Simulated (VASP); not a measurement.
All values below come from PBE GGA with spin-orbit coupling, VASP's PBE PAW potentials (set 64) (plane waves; VASP 6.6.1).

VASP input:

### INCAR
```
ISMEAR=0   ! Gaussian
NELM=100
SIGMA=0.01   ! width (eV)
LSORBIT=.TRUE.
MAGMOM=0.0 0.0 0.0 0.0 0.0 0.0 0.0 0.0 0.0
EDIFF=1E-6
ENCUT=400   ! plane-wave cut-off (eV)
GGA=PE
SYSTEM=CdF2
LREAL=.FALSE.
LASPH=.TRUE.   ! aspherical one-centre terms
LNONCOLLINEAR=.TRUE.
LCHARG=.FALSE.
ISIF=2
LORBIT=11   ! lm-projected
LMAXMIX=4   ! l cut-off of mixed one-centre charges
PREC=Accurate
LWAVE=.FALSE.
GGA_COMPAT=.FALSE.
ALGO=Normal
```

File KPOINTS:
```
K-points
0
Gamma
 7 7 7
0 0 0
```

POSCAR:
```
CdF2
1
    0.0000000000     2.6918780000     2.6918780000
    2.6918780000     0.0000000000     2.6918780000
    2.6918780000     2.6918780000     0.0000000000
Cd F
1 2
Direct
  0.0000000000   0.0000000000   0.0000000000
  0.2500000000   0.2500000000   0.2500000000
  0.7500000000   0.7500000000   0.7500000000
```

POTCAR, in this order: Cd F (PBE.64 set). Program: vasp_ncl.

At this cut-off the stress carries a Pulay error, which pulls relaxed volumes low.

Question: Estimate the energy per atom (σ→0), pressure.

Answer: 
```yaml
energy per atom (σ→0): -3.635 eV/atom
pressure: -3.33 GPa
```

OSZICAR:
```
...
DAV:   8    -0.109150736090E+02    0.85935E-02   -0.14588E-01  1430   0.434E+00    0.801E-01
DAV:   9    -0.109040731183E+02    0.11000E-01   -0.31823E-02  1726   0.286E+00    0.220E-01
DAV:  10    -0.109046176344E+02   -0.54452E-03   -0.37241E-03  1370   0.583E-01    0.107E-01
DAV:  11    -0.109048904338E+02   -0.27280E-03   -0.14292E-04  1400   0.239E-01    0.268E-02
DAV:  12    -0.109049241947E+02   -0.33761E-04   -0.58579E-05  1432   0.116E-01    0.202E-02
DAV:  13    -0.109049226386E+02    0.15561E-05   -0.79571E-06  1460   0.421E-02    0.478E-03
DAV:  14    -0.109049236258E+02   -0.98720E-06   -0.31952E-06  1394   0.178E-02
   1 F= -.10904924E+02 E0= -.10904924E+02  d E =-.258019E-12  mag=     0.0000     0.0000    -0.0000
```

The structure comes from a computed database's CdF2 entry; how it stands against other phases isn't given here. The cell was not relaxed at this level. The run is one of a series of settings (GGA_COMPAT = .FALSE., LNONCOLLINEAR = .TRUE., LSORBIT = .TRUE., MAGMOM = 0.0 0.0 0.0 0.0 0.0 0.0 0.0 0.0 0.0, program vasp_ncl against the base run), some of them coarse on purpose.
